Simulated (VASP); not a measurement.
Computed with PBE GGA, VASP's PBE PAW potentials (set 64) (plane waves; VASP).

VASP input:

POSCAR:
```
TaC
1
   -0.0000000000     2.2392880874     2.2392880874
    2.2392880874     0.0000000000     2.2392880874
    2.2392880874     2.2392880874     0.0000000000
Ta C
1 1
Direct
  0.0000000000   0.0000000000   0.0000000000
  0.5000000000   0.5000000000   0.5000000000
```

KPOINTS:
```
Automatic mesh
0
Gamma
16 16 16
0 0 0
```

**INCAR**
```
ALGO  =  Normal
EDIFF  =  1E-7
ENCUT  =  520
GGA  =  PE
ISIF  =  2
ISMEAR  =  -5
LASPH  =  .TRUE.
LCHARG  =  .TRUE.
LMAXMIX  =  6
LORBIT  =  11
LREAL  =  .FALSE.
LWAVE  =  .FALSE.
NEDOS  =  601
NELM  =  100
PREC  =  Accurate
SYSTEM  =  TaC
```

POTCAR, in this order: Ta_pv C (PBE.64 set). Program: vasp_std.

Output

**OUTCAR**
```
 ion  position               nearest neighbor table
   1  0.000  0.000  0.000-   2 2.24   2 2.24   2 2.24   2 2.24   2 2.24   2 2.24
   2  0.500  0.500  0.500-   1 2.24   1 2.24   1 2.24   1 2.24   1 2.24   1 2.24
  LATTYP: Found a face centered cubic cell.
 ALAT       =     4.4785761748
 Subroutine PRICEL returns:
 Original cell was already a primitive cell.
 Subroutine GETGRP returns: Found 48 space group operations
The static configuration has the point symmetry O_h .
The dynamic configuration has the point symmetry O_h .
 Subroutine INISYM returns: Found 48 space group operations
 Subroutine IBZKPT returns following result:
 Found    145 irreducible k-points:

 Following reciprocal coordinates:
            Coordinates               Weight
  0.000000  0.000000  0.000000      1.000000
  0.062500  0.000000  0.000000      8.000000
  0.125000  0.000000  0.000000      8.000000
  0.187500  0.000000  0.000000      8.000000
  0.250000  0.000000  0.000000      8.000000
  0.312500  0.000000  0.000000      8.000000
  0.375000  0.000000  0.000000      8.000000
  0.437500  0.000000  0.000000      8.000000
  0.500000  0.000000  0.000000      4.000000
  0.062500  0.062500  0.000000      6.000000
  0.125000  0.062500  0.000000     24.000000
  0.187500  0.062500  0.000000     24.000000
  0.250000  0.062500  0.000000     24.000000
  0.312500  0.062500  0.000000     24.000000
  0.375000  0.062500  0.000000     24.000000
  0.437500  0.062500  0.000000     24.000000
  0.500000  0.062500  0.000000     24.000000
 -0.437500  0.062500  0.000000     24.000000
 -0.375000  0.062500  0.000000     24.000000
 -0.312500  0.062500  0.000000     24.000000
 -0.250000  0.062500  0.000000     24.000000
 -0.187500  0.062500  0.000000     24.000000
 -0.125000  0.062500  0.000000     24.000000
 -0.062500  0.062500  0.000000     12.000000
  0.125000  0.125000  0.000000      6.000000
  0.187500  0.125000  0.000000     24.000000
  0.250000  0.125000  0.000000     24.000000
  0.312500  0.125000  0.000000     24.000000
  0.375000  0.125000  0.000000     24.000000
  0.437500  0.125000  0.000000     24.000000
  0.500000  0.125000  0.000000     24.000000
 -0.437500  0.125000  0.000000     24.000000
 -0.375000  0.125000  0.000000     24.000000
 -0.312500  0.125000  0.000000     24.000000
 -0.250000  0.125000  0.000000     24.000000
 -0.187500  0.125000  0.000000     24.000000
 -0.125000  0.125000  0.000000     12.000000
  0.187500  0.187500  0.000000      6.000000
  0.250000  0.187500  0.000000     24.000000
  0.312500  0.187500  0.000000     24.000000
   k-points           NKPTS =    145   k-points in BZ     NKDIM =    145   number of bands    NBANDS=     11
   number of dos      NEDOS =    601   number of ions     NIONS =      2
   total plane-waves  NPLWV =  13824
   dimension x,y,z NGX =    24 NGY =   24 NGZ =   24
   dimension x,y,z NGXF=    48 NGYF=   48 NGZF=   48
   ions per type =               1   1
   PREC   = accura    normal or accurate (medium, high low for compatibility)
   ISTART =      0    job   : 0-new  1-cont  2-samecut
   ICHARG =      2    charge: 1-file 2-atom 10-const
   ISPIN  =      1    spin polarized calculation?
   LNONCOLLINEAR =      F non collinear calculations
   LSORBIT =      F    spin-orbit coupling
   INIWAV =      1    electr: 0-lowe 1-rand  2-diag
   ENCUT  =  520.0 eV  38.22 Ry    6.18 a.u.   5.89  5.89  5.89*2*pi/ulx,y,z
   NELM   =    100;   NELMIN=  2; NELMDL= -5     # of ELM steps
   EDIFF  = 0.1E-06   stopping-criterion for ELM
   LREAL  =      F    real-space projection
   NLSPLINE    = F    spline interpolate recip. space projectors
   LMAXMIX     =    6 max onsite mixed and CHGCAR
...
```

**OSZICAR**
```
       N       E                     dE             d eps       ncg     rms          rms(c)
DAV:   1     0.783008993652E+02    0.78301E+02   -0.83193E+03  3190   0.133E+03
DAV:   2    -0.223953537707E+02   -0.10070E+03   -0.96617E+02  3615   0.318E+02
DAV:   3    -0.256375980451E+02   -0.32422E+01   -0.31820E+01  4106   0.515E+01
DAV:   4    -0.256878583559E+02   -0.50260E-01   -0.49999E-01  3740   0.582E+00
DAV:   5    -0.256887474132E+02   -0.88906E-03   -0.87280E-03  4079   0.607E-01    0.245E+01
DAV:   6    -0.222841232127E+02    0.34046E+01   -0.16447E+01  3495   0.319E+01    0.938E+00
DAV:   7    -0.222268654148E+02    0.57258E-01   -0.33916E-01  3556   0.525E+00    0.574E+00
DAV:   8    -0.222025728912E+02    0.24293E-01   -0.72145E-02  3438   0.259E+00    0.406E-01
DAV:   9    -0.222011606178E+02    0.14123E-02   -0.11790E-02  3629   0.708E-01    0.202E-01
DAV:  10    -0.222009333516E+02    0.22727E-03   -0.18381E-03  3603   0.391E-01    0.300E-02
DAV:  11    -0.222009161641E+02    0.17188E-04   -0.58786E-05  3776   0.853E-02    0.187E-02
DAV:  12    -0.222009113071E+02    0.48569E-05   -0.90827E-06  3691   0.309E-02    0.862E-03
DAV:  13    -0.222009112763E+02    0.30834E-07   -0.36904E-07  3482   0.754E-03
   1 F= -.22200911E+02 E0= -.22200911E+02  d E =0.000000E+00
```

OUTCAR:
```
------------------------ aborting loop because EDIFF is reached ----------------------------------------
  FORCE on cell =-STRESS in cart. coord.  units (eV):
  Direction    XX          YY          ZZ          XY          YZ          ZX
  --------------------------------------------------------------------------------------
  Total        0.0003038      0.0003038      0.0003038      0.0000000      0.0000000      0.0000000
  in kB        0.0216748      0.0216748      0.0216748      0.0000000      0.0000000      0.0000000
  external PRESSURE =       0.0216748 kB  Pullay stress =       0.0000000 kB
  volume of cell :       22.46
      direct lattice vectors                 reciprocal lattice vectors
     0.000000000  2.239288087  2.239288087    -0.223285250  0.223285250  0.223285250
     2.239288087  0.000000000  2.239288087     0.223285250 -0.223285250  0.223285250
     2.239288087  2.239288087  0.000000000     0.223285250  0.223285250 -0.223285250
  FREE ENERGIE OF THE ION-ELECTRON SYSTEM (eV)
  ---------------------------------------------------
  free  energy   TOTEN  =       -22.2009112763 eV

  energy  without entropy=      -22.2009112763  energy(sigma->0) =      -22.20091128

 total charge

# of ion       s       p       d       tot
------------------------------------------
    1        0.298   6.264   2.366   8.928
    2        0.863   1.574   0.000   2.437
--------------------------------------------------
tot          1.161   7.838   2.366  11.365
```
(Selected blocks of OUTCAR.)

### OUTCAR
```
 val. band max:        8.3425538404   @ k =   0.0625   0.0625   0.0000

 cond. band min:       8.2382279837   @ k =   0.1250   0.0625   0.0000


 Fermi energy:         8.2664601462

 k-point     1 :       0.0000    0.0000    0.0000
  band No.  band energies     occupation
      1     -26.8785      2.00000
      2     -26.8785      2.00000
      3     -26.8785      2.00000
      4      -6.4716      2.00000
      5       6.9325      2.00000
      6       6.9325      2.00000
      7       6.9325      2.00000
      8       7.7662      2.00000
      9       7.7662      1.99885
     10       7.7662      2.16301
     11       8.8739      0.00000

 k-point     2 :       0.0625    0.0000    0.0000
  band No.  band energies     occupation
      1     -26.9056      2.00000
      2     -26.8812      2.00000
      3     -26.8812      2.00000
      4      -6.3635      2.00000
      5       6.3347      2.00000
      6       6.6738      2.00000
      7       6.6738      2.00000
      8       7.4123      2.00000
      9       7.4123      2.06321
     10       8.1264      1.14712
     11       9.7019      0.00000

 k-point     3 :       0.1250    0.0000    0.0000
  band No.  band energies     occupation
      1     -26.9821      2.00000
      2     -26.8890      2.00000
      3     -26.8890      2.00000
      4      -6.0474      2.00000
      5       5.3089      2.00000
      6       5.8121      2.00000
      7       5.8121      2.00000
      8       7.5840      2.00000
      9       7.5840      2.53226
     10       8.5353      0.00014
     11      11.0271      0.00000

 k-point     4 :       0.1875    0.0000    0.0000
  band No.  band energies     occupation
      1     -27.0946      2.00000
      2     -26.9007      2.00000
      3     -26.9007      2.00000
      4      -5.5470      2.00000
      5       4.1857      2.00000
      6       4.9433      2.00000
      7       4.9433      2.00000
      8       8.0403      1.96652
      9       8.0403      1.05823
...
```

For a metal the tetrahedron method with Blöchl corrections gives inexact stress and forces. Unless said otherwise, spin-orbit coupling is left out, though it shifts the bands of the heavy elements here.

The compound is TaC in the rock salt structure. It was relaxed first. The electron count is odd and the run is not spin-polarised, which forces a metal.
